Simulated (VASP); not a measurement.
# Al32Ga (a cell with a defect) in VASP: a series of runs, part 2 of 2

VASP 6.6.1.

## 3. Single point, LDA

The input, INCAR:

```
PREC = Accurate
ENCUT = 520
EDIFF = 1E-6
ISMEAR = 0
SIGMA = 0.05
LREAL = Auto
LASPH = T
NELM = 60
ALGO = Normal
ISIF = 2
LWAVE = F
LCHARG = F
GGA = CA
NBANDS = 76
```

The input, KPOINTS:

```
Automatic mesh
0
Gamma
  2 2 2
```

The input, POSCAR:

```
Al32Ga
1.0
    8.1000000000      0.0000000000      0.0000000000
    0.0000000000      8.1000000000      0.0000000000
    0.0000000000      0.0000000000      8.1000000000
Al Ga
32 1
Direct
    0.4846316049     -0.0373241975      0.0000558025
    0.7321479012      0.2366775309     -0.0001895062
    0.7480525926      0.0013977778      0.2565541975
    0.0070448148      0.0001953086      0.0000176543
    0.3828244444      0.2539497531      0.0001643210
    0.5342308642      0.5353514815     -0.0000196296
    0.7485302469      0.7947039506      0.0001444444
    0.2507814815     -0.0008765432      0.2526033333
    0.5083387654      0.2474751852      0.2847519753
    0.7424522222      0.5016858025      0.2766601235
    0.4978714815     -0.0095344444      0.5001432099
    0.7529896296      0.2444783951      0.5001408642
    0.7480496296      0.0013148148      0.7436362963
   -0.0833297531      0.5370486420      0.0002045679
    0.2363453086      0.7357283951      0.0001381481
   -0.0103567901      0.2440440741      0.2784818519
    0.2484917284      0.4936169136      0.2460949383
    0.4959155556      0.7487290123      0.2577408642
    0.0002856790     -0.0105546914      0.5001788889
    0.2448882716      0.2456435802      0.5000860494
    0.4843986420      0.5077160494      0.5001297531
    0.7476374074      0.7557402469      0.5001262963
    0.2507672840     -0.0010185185      0.7476479012
    0.5083443210      0.2473981481      0.7157634568
    0.7424455556      0.5015191358      0.7239793827
   -0.0019597531      0.7509581481      0.2516637037
    0.0068853086      0.5055187654      0.5001138272
    0.2450949383      0.7532479012      0.5001888889
   -0.0103430864      0.2438812346      0.7220162963
    0.2487020988      0.4936880247      0.7544171605
    0.4959104938      0.7487311111      0.7425204938
   -0.0018417284      0.7509120988      0.7486543210
    0.0981548148      0.3072625926      0.0002601235
```

Potentials or basis: VASP PAW LDA potentials, release 64 (Al, Ga_d).

The run is started by

```sh
$ cat potpaw_LDA.64/Al/POTCAR potpaw_LDA.64/Ga_d/POTCAR > POTCAR
$ mpirun -np 1 vasp_std > vasp.out
```

OUTCAR:

```text
PREC = Accurate
   ENCUT = 520
   EDIFF = 1E-6
   ISMEAR = 0
   LREAL = Auto
   LASPH = T
   NELM = 60
   ISIF = 2
   GGA = CA

 ion  position               nearest neighbor table
   1  0.485  0.963  0.000-   5 2.50   7 2.53  31 2.71  18 2.71  15 2.72  23 2.80   8 2.80   2 2.99
                            13 2.99   3 2.99  24 3.26   9 3.27
   2  0.732  0.237  1.000-  13 2.82   3 2.82   5 2.83  14 2.86   6 2.90  24 2.93   9 2.94   4 2.94
                             1 2.99  33 3.02  29 3.07  16 3.07  25 3.10  10 3.11
   3  0.748  0.001  0.257-   7 2.67  16 2.78  12 2.79   9 2.79  22 2.80   2 2.82  11 2.83  19 2.84
                            26 2.87  18 2.89   4 2.95   1 2.99
   4  0.007  0.000  0.000-  33 2.59   7 2.67  15 2.84  23 2.84   8 2.84  32 2.87  26 2.87   2 2.94
                            13 2.95   3 2.95  29 3.00  16 3.00
   5  0.383  0.254  0.000-  33 2.35   1 2.50  24 2.52   9 2.52   6 2.59   2 2.83  30 2.99  17 2.99
                             8 3.10  23 3.10
   6  0.534  0.535  1.000-   5 2.59   7 2.73  31 2.73  18 2.73  25 2.81  10 2.82   2 2.90  15 2.91
                            30 3.07  17 3.07  14 3.10  24 3.28   9 3.29
   7  0.749  0.795  0.000-  14 2.49   1 2.53   3 2.67  13 2.67   4 2.67   6 2.73  26 2.89  32 2.89
                            18 2.95  31 2.95  25 3.26  10 3.26
   8  0.251  0.999  0.253-   1 2.80  28 2.83  20 2.83  11 2.83  18 2.84   4 2.84  19 2.85  26 2.87
                            16 2.91   9 2.91  15 2.96   5 3.10
   9  0.508  0.247  0.285-   5 2.52  12 2.64  11 2.72  21 2.74  20 2.76   3 2.79  10 2.80   8 2.91
                            17 2.92   2 2.94   1 3.27   6 3.29
  10  0.742  0.502  0.277-  14 2.66  22 2.74  12 2.76  21 2.77   9 2.80  27 2.80   6 2.82  18 2.83
                            16 2.89  26 2.90   2 3.11   7 3.26
  11  0.498  0.990  0.500-   9 2.72  24 2.72  31 2.77  18 2.77  22 2.78  28 2.81  13 2.83   3 2.83
[... 30 lines left out ...]
                             4 2.87   7 2.89  10 2.90  17 2.91
  27  0.007  0.506  0.500-  16 2.78  29 2.78  28 2.78  10 2.80  25 2.81  26 2.83  32 2.83  17 2.84
                            30 2.84  20 2.85  22 2.92  12 2.95
  28  0.245  0.753  0.500-  19 2.76  21 2.78  27 2.78  11 2.81  23 2.83  31 2.83  18 2.83   8 2.83
                            32 2.84  26 2.84  17 2.94  30 2.94
  29  0.990  0.244  0.722-  33 2.47  12 2.63  19 2.74  20 2.74  13 2.78  27 2.78  25 2.89  23 2.91
                            30 2.93   4 3.00   2 3.07  14 3.33
  30  0.249  0.494  0.754-  33 2.78  15 2.80  21 2.81  27 2.84  20 2.88  31 2.88  32 2.91  24 2.92
                            29 2.93  28 2.94   5 2.99   6 3.07  14 3.36
  31  0.496  0.749  0.743-   1 2.71   6 2.73  21 2.77  11 2.77  28 2.83  22 2.83  25 2.83  23 2.84
                            30 2.88  13 2.89   7 2.95  15 2.96
  32  0.998  0.751  0.749-  14 2.75  19 2.79  15 2.81  27 2.83  28 2.84  22 2.86  13 2.87  23 2.87
                             4 2.87   7 2.89  25 2.90  30 2.91
  33  0.098  0.307  0.000-   5 2.35  14 2.37  16 2.47  29 2.47   4 2.59  17 2.78  30 2.78   2 3.02

  LATTYP: Found a simple cubic cell.
 ALAT       =     8.1000000000

  Lattice vectors:

 A1 = (   8.1000000000,   0.0000000000,   0.0000000000)
 A2 = (   0.0000000000,   8.1000000000,   0.0000000000)
 A3 = (   0.0000000000,   0.0000000000,   8.1000000000)

Analysis of symmetry for initial positions (statically):
=====================================================================
 Subroutine PRICEL returns:
 Original cell was already a primitive cell.

 Routine SETGRP: Setting up the symmetry group for a
 simple cubic supercell.

 Subroutine GETGRP returns: Found  1 space group operations
 (whereof  1 operations were pure point group operations)
 out of a pool of 48 trial point group operations.

The static configuration has the point symmetry C_1 .

Analysis of symmetry for dynamics (positions and initial velocities):
[... 145 lines left out ...]
   NGXF,Y,Z  is equivalent  to a cutoff of  24.63, 24.63, 24.63 a.u.
 SYSTEM =  unknown system
   PREC   = accura    normal or accurate (medium, high low for compatibility)
   ISTART =      0    job   : 0-new  1-cont  2-samecut
   ICHARG =      2    charge: 1-file 2-atom 10-const
   ISPIN  =      1    spin polarized calculation?
   LNONCOLLINEAR =      F non collinear calculations
   LSORBIT =      F    spin-orbit coupling
   LASPH  =      T    aspherical Exc in radial PAW
   ENCUT  =  520.0 eV  38.22 Ry    6.18 a.u.  15.06 15.06 15.06*2*pi/ulx,y,z
   NELM   =     60;   NELMIN=  2; NELMDL= -5     # of ELM steps
   EDIFF  = 0.1E-05   stopping-criterion for ELM
   LREAL  =      T    real-space projection
   EDIFFG = 0.1E-04   stopping-criterion for IOM
   NSW    =      0    number of steps for IOM
   IBRION =     -1    ionic relax: 0-MD 1-quasi-New 2-CG
   NFREE  =      0    steps in history (QN), initial steepest desc. (CG)
   ISIF   =      2    stress and relaxation
   ISYM   =      2    0-nonsym 1-usesym 2-fastsym
   POTIM  = 0.5000    time-step for ionic-motion
   TEBEG  =    0.0;   TEEND  =   0.0 temperature during run
   PSTRESS=    0.0 pullay stress
   NELECT =     109.0000    total number of electrons
   NUPDOWN=      -1.0000    fix difference up-down
   EMIN   =  10.00;   EMAX   =-10.00  energy-range for DOS
   EFERMI =   0.00;   METHOD = LEGACY
   ISMEAR =     0;   SIGMA  =   0.05  broadening in eV -4-tet -1-fermi 0-gaus
   EFERMI_NEDOS =   21; number of points for ismear=-14 and -15
   IALGO  =     38    algorithm
   IMIX   =      4    mixing-type and parameters
     AMIX     =   0.40;   BMIX     =  1.00
     AMIX_MAG =   1.60;   BMIX_MAG =  1.00
  volume/ion in A,a.u.               =      16.10       108.68
  Fermi-wavevector in a.u.,A,eV,Ry     =   0.965455  1.824445 12.682033  0.932103
  Thomas-Fermi vector in A             =   2.095173
   LORBIT       =      0    0 simple, 1 ext, 2 COOP (PROOUT), +10 PAW based schemes
   GGA     = CA    functional components
   LHFCALC =     F    Hartree Fock is set to
   AEXX    =    0.0000 exact exchange contribution
   IVDW    =     0    specifies the selected vdW correction
   LEPSILON=     F    determine dielectric tensor
   LRPA    =     F    only Hartree local field effects (RPA)
 non-spin polarized calculation
 Gauss-broadening in eV      SIGMA  =   0.05
  energy-cutoff  :      520.00
  volume of cell :      531.44
 maximum number of plane-waves:     14400
   NGX = 31   NGY = 31   NGZ = 31

 number of electron     109.0000012 magnetization

 Free energy of the ion-electron system (eV)
  ---------------------------------------------------
  ext. energy  EPLUGINS =         0.00000000
  ---------------------------------------------------
  free energy    TOTEN  =      -136.06905784 eV

  energy without entropy =     -136.05196805  energy(sigma->0) =     -136.06051295

 E-fermi :   7.6980     XC(G=0): -10.4705

 val. band max:        7.6843059840   @ k =   0.5000   0.5000   0.5000
 cond. band min:       7.7033109650   @ k =   0.0000   0.0000   0.0000
 fundamental gap:      0.0190049810
 Fermi energy:         7.6980302375

 k-point     1 :       0.0000    0.0000    0.0000
  band No.  band energies     occupation
      1      -7.3856      2.00000
      2      -7.3300      2.00000
      3      -7.3107      2.00000
      4      -7.2915      2.00000
      5      -7.2756      2.00000
      6      -3.3457      2.00000
[... 541 lines left out ...]
     65      10.8740      0.00000
     66      10.9325      0.00000
 [bands above 66 left out]

------------------------ aborting loop because EDIFF is reached ----------------------------------------

  FORCE on cell =-STRESS in cart. coord.  units (eV):
  Direction    XX          YY          ZZ          XY          YZ          ZX
  --------------------------------------------------------------------------------------
  -------------------------------------------------------------------------------------
  Total        2.8283207      3.7391818      5.2494451     -2.7525607      0.0226589     -0.0126438
  in kB        8.5267626     11.2728078     15.8259186     -8.2983630      0.0683114     -0.0381183
  external PRESSURE =      11.8751630 kB  Pullay stress =       0.0000000 kB

 VOLUME and BASIS-vectors are now :
 -----------------------------------------------------------------------------
  energy-cutoff  :      520.00
  volume of cell :      531.44
      direct lattice vectors                 reciprocal lattice vectors
     8.100000000  0.000000000  0.000000000     0.123456790  0.000000000  0.000000000
     0.000000000  8.100000000  0.000000000     0.000000000  0.123456790  0.000000000
     0.000000000  0.000000000  8.100000000     0.000000000  0.000000000  0.123456790

 POSITION                                       TOTAL-FORCE (eV/Angst)
 -----------------------------------------------------------------------------------
      3.92552      7.79767      0.00045        -0.008319      0.050020      0.002141
      5.93040      1.91709      8.09846         0.028987      0.049277      0.002490
      6.05923      0.01132      2.07809        -0.011059      0.004523     -0.007119
      0.05706      0.00158      0.00014        -0.020420     -0.056621      0.002568
      3.10088      2.05699      0.00133         0.023509      0.055400      0.003163
      4.32727      4.33635      8.09984         0.022111      0.018127      0.002888
[... 25 lines left out ...]
      8.08508      6.08239      6.06410         0.006865      0.005335      0.002479
      0.79505      2.48883      0.00211        -0.076337     -0.191230     -0.002671
 -----------------------------------------------------------------------------------
    total drift:                                0.008686     -0.001248     -0.001029

  FREE ENERGIE OF THE ION-ELECTRON SYSTEM (eV)
  ---------------------------------------------------
  free  energy   TOTEN  =      -136.0690578399 eV

  energy  without entropy=     -136.0519680538  energy(sigma->0) =     -136.06051295
```

Run time: 5.5 min. Hardware: 1 thread of AMD EPYC 7R13 (Zen 3), shared host; peak memory 0.46 GiB.

Results:

```yaml
Free_energy: -136.0691 eV
Pressure: 1.2 GPa
Largest_force: 0.206 eV/Å
Band_gap_on_the_k_mesh: zero (an odd number of electrons rules out a gap without spin polarisation)
```

Forces in eV/Å, atoms in the order of the input:
```
Al  -0.008  0.050  0.002
Al   0.029  0.049  0.002
Al  -0.011  0.005 -0.007
Al  -0.020 -0.057  0.003
Al   0.024  0.055  0.003
Al   0.022  0.018  0.003
Al  -0.039 -0.014 -0.001
Al  -0.004 -0.005 -0.006
Al   0.009  0.007 -0.010
Al   0.004  0.000 -0.041
Al   0.003  0.000 -0.002
Al  -0.025  0.015  0.004
Al  -0.010  0.004  0.009
Al   0.134  0.060  0.001
Al   0.008  0.020  0.003
Al  -0.013 -0.007  0.055
Al  -0.015 -0.018 -0.045
Al  -0.001  0.007 -0.006
Al  -0.015 -0.001 -0.003
Al   0.010  0.012  0.003
Al  -0.007  0.001  0.003
Al  -0.005 -0.004  0.002
Al  -0.001  0.000  0.006
Al   0.012  0.009  0.002
Al   0.003  0.004  0.029
Al   0.011  0.010 -0.001
Al   0.000 -0.001  0.004
Al   0.004 -0.013 -0.004
Al  -0.013 -0.001 -0.057
Al  -0.019 -0.025  0.044
Al   0.002  0.005  0.004
Al   0.007  0.005  0.002
Ga  -0.076 -0.191 -0.003
```

Caveat: the k points lie up to 0.39 Å⁻¹ apart, too coarse for converged energies and pressures of a metal.
